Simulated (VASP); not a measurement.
Write the native input for VASP 6.6.1 that does the following.

| Item | Value |
| --- | --- |
| Task | relaxation of cell and atoms |
| Functional | RPBE |
| Potentials or basis | VASP PAW PBE potentials, release 64 (Eu, Mo_sv) |
| Cutoff | 600 eV |
| k mesh | 6 × 6 × 6 |
| Occupations | fermi-dirac, width 0.05 eV |
| Spin | collinear spin, ferromagnetic start |
| Starting moments | [7.0, 1.0] μB |
| Further INCAR settings | ALGO = Normal; EDIFF = 1e-07; IBRION = 2; EDIFFG = -0.02; NSW = 60; ISIF = 3 |

The structure of EuMo lies in POSCAR:

```
EuMo
1.0
    3.5314500000      0.0000000000      0.0000000000
    0.0000000000      3.5314500000      0.0000000000
    0.0000000000      0.0000000000      3.5314500000
Eu Mo
1 1
Direct
    0.5000000000      0.5000000000      0.5000000000
    0.0000000000      0.0000000000      0.0000000000
```

The cell was built by a generator and needn't be a form met in nature.

The input as run:

INCAR

```
SYSTEM = EuMo
  PREC = Accurate
  ENCUT = 600
  EDIFF = 1E-7
  ISMEAR = -1
  SIGMA = 0.05
  LREAL = .False.
  LASPH = .True.
  NELM = 100
  ALGO = Normal
  ISIF = 3
  LWAVE = .False.
  LCHARG = .False.
  ISPIN = 2
  MAGMOM = 7 1
  LORBIT = 11
  LMAXMIX = 6
  GGA = RP
  IBRION = 2
  NSW = 60
  EDIFFG = -0.02
```

KPOINTS

```
Automatic mesh
0
Gamma
  6 6 6
  0 0 0
```

Potentials or basis: VASP PAW PBE potentials, release 64 (Eu, Mo_sv).

Launch:

```bash
$ cat potpaw_PBE.64/Eu/POTCAR potpaw_PBE.64/Mo_sv/POTCAR > POTCAR
$ mpirun -np 1 vasp_std > vasp.out
```

Results of the run:

| Property | Result |
| --- | --- |
| Relaxed volume | 24.87 Å³/atom |
| Relaxed cell | a = 3.677 Å, b = 3.677 Å, c = 3.677 Å, α = 90.00°, β = 90.00°, γ = 90.00° |
| Space group after relaxing (to 0.05 Å) | Pm-3m (No. 221) |
| Energy gained by relaxing | 45.9 meV/atom |
| Ionic steps | 3 |
| Pressure after relaxing | 0.1 GPa |
| Band gap on the k mesh | none (metal or under the smearing width) |
| Net moment | 3.93 μB per cell |
| Site moments | Eu +6.30; Mo -2.24 μB |
| Valence electrons inside the program's atomic spheres | Eu 14.77; Mo 12.27 |

Caveat: the PAW data sets were made with another functional, which shifts forces and pressure a little; spin-orbit coupling is left out, which moves the levels of the heavy elements; without U or exact exchange the f levels are misplaced, which can close gaps and shift moments and volumes.

Wall time 3.4 min on 1 thread of AMD EPYC 9R45 96-Core Processor (Zen 5), on a shared host, peak memory 0.2 GiB.
